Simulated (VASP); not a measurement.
VASP runs on AlSb (zinc blende) share one base input (PBE GGA, plane waves, VASP's PBE PAW potentials (set 64)) and change the settings named in each case.

**KPOINTS**
```
Automatic mesh
0
Gamma
7 7 7
0 0 0
```

File POSCAR:
```
AlSb
1
    0.0000000000     3.0700000000     3.0700000000
    3.0700000000     0.0000000000     3.0700000000
    3.0700000000     3.0700000000     0.0000000000
Al Sb
1 1
Direct
  0.0000000000   0.0000000000   0.0000000000
  0.2500000000   0.2500000000   0.2500000000
```

**INCAR**
```
LMAXMIX = 4
LASPH = .TRUE.
PREC = Accurate
ISMEAR = 0
LCHARG = .FALSE.
GGA = PE
ENCUT = 400   ! plane-wave cut-off (eV)
LWAVE = .FALSE.
LREAL = .FALSE.
NELM = 100   ! most electronic steps
SYSTEM = AlSb
ISIF = 2
ALGO = Normal
EDIFF = 1E-6
SIGMA = 0.05   ! width (eV)
```

POTCAR, in this order: Al Sb (PBE.64 set). Program: vasp_std.

```
change                                        E(σ→0) (eV/atom)
--------------------------------------------  ----------------
base run                                               -4.0949
ENCUT = 800, POTCAR Al_sv_GW Sb (PBE.64 set)           -4.1058
ENCUT = 520, POTCAR Al_GW Sb (PBE.64 set)              -4.0969
ENCUT = 520, POTCAR Al Sb_d_GW (PBE.64 set)            -4.1145
ENCUT = 520, POTCAR Al Sb_GW (PBE.64 set)              -4.1005
ENCUT = 520                                            -4.0951
ENCUT = 800                                            -4.0953
```
 Energies of different potentials or functionals have different zeros. Unless said otherwise, spin-orbit coupling is left out, though it shifts the bands of the heavy elements here.

Left out are runs that ran out of time, are held back, or changed the cell or the kind of run, fixed moments of cells without a moment, rows past the twelfth, gaps on odd meshes, pressures of charged cells and columns that move by less than the noise.

The compound is AlSb in the zinc blende structure. The cell was not relaxed at this level.
